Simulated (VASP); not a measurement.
Method: AM05 GGA, VASP's PBE PAW potentials (set 64) (plane waves; VASP).

A VASP calculation is set up with these files.

POSCAR:
```
MgSe
1
    0.0000000000     2.7003614948     2.7003614948
    2.7003614948     0.0000000000     2.7003614948
    2.7003614948     2.7003614948     0.0000000000
Mg Se
1 1
Direct
  0.0000000000   0.0000000000   1.0000000000
  0.5000000000   0.5000000000   0.5000000000
```

### INCAR
```
SYSTEM=MgSe
PREC=Accurate; ENCUT=520; LREAL=.False.
LASPH=.True.
EDIFF=1E-7; NELM=100; ALGO=Normal
LMAXMIX=4
ISMEAR=0; SIGMA=0.05
GGA=AM
ISIF=2
LWAVE=.False.; LCHARG=.False.
```

KPOINTS:
```
Automatic mesh
0
Gamma
8 8 8
0 0 0
```

POTCAR, in this order: Mg Se (PBE.64 set). Program: vasp_std.

The run wrote:

File OSZICAR:
```
       N       E                     dE             d eps       ncg     rms          rms(c)
DAV:   1     0.222937350520E+02    0.22294E+02   -0.36523E+03   480   0.807E+02
DAV:   2    -0.712528663506E+01   -0.29419E+02   -0.28383E+02   600   0.992E+01
DAV:   3    -0.794758902356E+01   -0.82230E+00   -0.82230E+00   544   0.235E+01
DAV:   4    -0.795049699241E+01   -0.29080E-02   -0.29080E-02   712   0.162E+00
DAV:   5    -0.795050262965E+01   -0.56372E-05   -0.56372E-05   592   0.506E-02    0.295E+00
DAV:   6    -0.770747796977E+01    0.24302E+00   -0.47895E-01   480   0.330E+00    0.188E+00
DAV:   7    -0.766292049145E+01    0.44557E-01   -0.21232E-01   600   0.236E+00    0.894E-01
DAV:   8    -0.766184889748E+01    0.10716E-02   -0.80584E-03   528   0.668E-01    0.183E-01
DAV:   9    -0.766182537095E+01    0.23527E-04   -0.10519E-04   624   0.827E-02    0.102E-01
DAV:  10    -0.766184270945E+01   -0.17339E-04   -0.10440E-04   584   0.628E-02    0.244E-02
DAV:  11    -0.766183969878E+01    0.30107E-05   -0.17418E-05   536   0.207E-02    0.684E-03
DAV:  12    -0.766183992888E+01   -0.23010E-06   -0.92184E-07   632   0.636E-03    0.195E-03
DAV:  13    -0.766183986947E+01    0.59413E-07   -0.48106E-08   304   0.140E-03
   1 F= -.76618399E+01 E0= -.76618399E+01  d E =-.134613E-10
```

File OUTCAR:
```
------------------------ aborting loop because EDIFF is reached ----------------------------------------
  FORCE on cell =-STRESS in cart. coord.  units (eV):
  Direction    XX          YY          ZZ          XY          YZ          ZX
  --------------------------------------------------------------------------------------
  Total        0.5127945      0.5127945      0.5127945      0.0000000      0.0000000     -0.0000000
  in kB       20.8621114     20.8621114     20.8621114      0.0000000      0.0000000     -0.0000000
  external PRESSURE =      20.8621114 kB  Pullay stress =       0.0000000 kB
  volume of cell :       39.38
      direct lattice vectors                 reciprocal lattice vectors
     0.000000000  2.700361495  2.700361495    -0.185160395  0.185160395  0.185160395
     2.700361495  0.000000000  2.700361495     0.185160395 -0.185160395  0.185160395
     2.700361495  2.700361495  0.000000000     0.185160395  0.185160395 -0.185160395
 POSITION                                       TOTAL-FORCE (eV/Angst)
 -----------------------------------------------------------------------------------
      0.00000      0.00000      0.00000         0.000000      0.000000     -0.000000
      2.70036      2.70036      2.70036        -0.000000     -0.000000      0.000000
 -----------------------------------------------------------------------------------
    total drift:                                0.000000      0.000000      0.000000
  FREE ENERGIE OF THE ION-ELECTRON SYSTEM (eV)
  ---------------------------------------------------
  free  energy   TOTEN  =        -7.6618398695 eV

  energy  without entropy=       -7.6618398695  energy(sigma->0) =       -7.66183987
```
(Selected blocks of OUTCAR.)

### OUTCAR
```
 val. band max:        3.4304945147   @ k =   0.0000   0.0000   0.0000

 cond. band min:       5.2763298553   @ k =   0.5000   0.5000   0.0000


 Fermi energy:         3.6325055450

 k-point     1 :       0.0000    0.0000    0.0000
  band No.  band energies     occupation
      1      -9.6866      2.00000
      2       3.4305      2.00000
      3       3.4305      2.00000
      4       3.4305      2.00000
      5       6.1539      0.00000
      6      10.7666      0.00000
      7      10.7666      0.00000
      8      10.7666      0.00000

 k-point     2 :       0.1250    0.0000    0.0000
  band No.  band energies     occupation
      1      -9.5465      2.00000
      2       2.1788      2.00000
      3       3.3218      2.00000
      4       3.3218      2.00000
      5       7.1114      0.00000
      6      10.4613      0.00000
      7      11.0123      0.00000
      8      11.0123      0.00000

 k-point     3 :       0.2500    0.0000    0.0000
  band No.  band energies     occupation
      1      -9.1694      2.00000
      2       0.3175      2.00000
      3       3.0879      2.00000
      4       3.0879      2.00000
      5       7.5630      0.00000
      6      10.5000      0.00000
      7      10.5000      0.00000
      8      11.2975      0.00000

 k-point     4 :       0.3750    0.0000    0.0000
  band No.  band energies     occupation
      1      -8.7142      2.00000
      2      -1.1360      2.00000
      3       2.8849      2.00000
      4       2.8849      2.00000
      5       7.3134      0.00000
      6       9.7827      0.00000
      7       9.7827      0.00000
      8      12.3836      0.00000

 k-point     5 :       0.5000    0.0000    0.0000
  band No.  band energies     occupation
      1      -8.4912      2.00000
      2      -1.7047      2.00000
      3       2.8079      2.00000
      4       2.8079      2.00000
      5       7.1865      0.00000
      6       9.5255      0.00000
      7       9.5255      0.00000
...
```

The compound is MgSe in the rock salt structure. This cell is one point of a volume scan, at 0.97 of the reference volume.
